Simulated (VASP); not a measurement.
A convergence study with VASP on MoTe2 (space group no. 194 when undisturbed): a few settings are varied, all else stays as given below, so the limit is that of these other settings. One atom is moved off its site, so that forces are finite.

```
MoTe2
1.0
    1.76528    -3.05755     0.00000
    1.76528     3.05755     0.00000
    0.00000     0.00000    14.00188
Te Mo
4 2
Cartesian
  1.76528   1.01919  12.35765
  1.76528  -1.01919   5.30671
  1.76528  -1.01919   1.69423
  1.76528   1.01919   8.69517
  1.76528   1.01919   3.50047
  1.76528  -1.01919  10.50141
```

The numbers are results of LDA (Ceperley-Alder, Perdew-Zunger), VASP's LDA PAW potentials (set 64) (plane waves; VASP), not measurements. The last row used: 300 eV cut-off, 8×8×2 Γ-centred mesh, Fermi-Dirac smearing of 0.010 eV, potentials Te Mo_sv.

```
setting        E (eV/atom)  pressure (GPa)  largest force (eV/Å)  irreducible k-points
-------------  -----------  --------------  --------------------  --------------------
EDIFF = 1E-01      -6.8625           -1.10                 0.903                    20
EDIFF = 1E-02      -6.8613           -4.27                 0.885                    20
EDIFF = 1E-03      -6.8614           -4.55                 0.880                    20
EDIFF = 1E-04      -6.8614           -4.56                 0.888                    20
EDIFF = 1E-05      -6.8613           -4.43                 0.888                    20
EDIFF = 1E-06      -6.8613           -4.40                 0.889                    20
EDIFF = 1E-07      -6.8613           -4.39                 0.889                    20
EDIFF = 1E-08      -6.8613           -4.39                 0.889                    20
EDIFF = 1E-10      -6.8613           -4.39                 0.889                    20
EDIFF = 1E-12      -6.8613           -4.39                 0.889                    20
```

At EDIFF = 1E-01 the energy is already close to its limit, but the pressure is still far from it.

Left out are rungs that failed or repeat a setting and relaxations that didn't move; long series are thinned to 24 rows.

The structure is a typed MoTe2 crystal (space group no. 194). The cell was not relaxed at this level, it is distorted from the ideal structure.
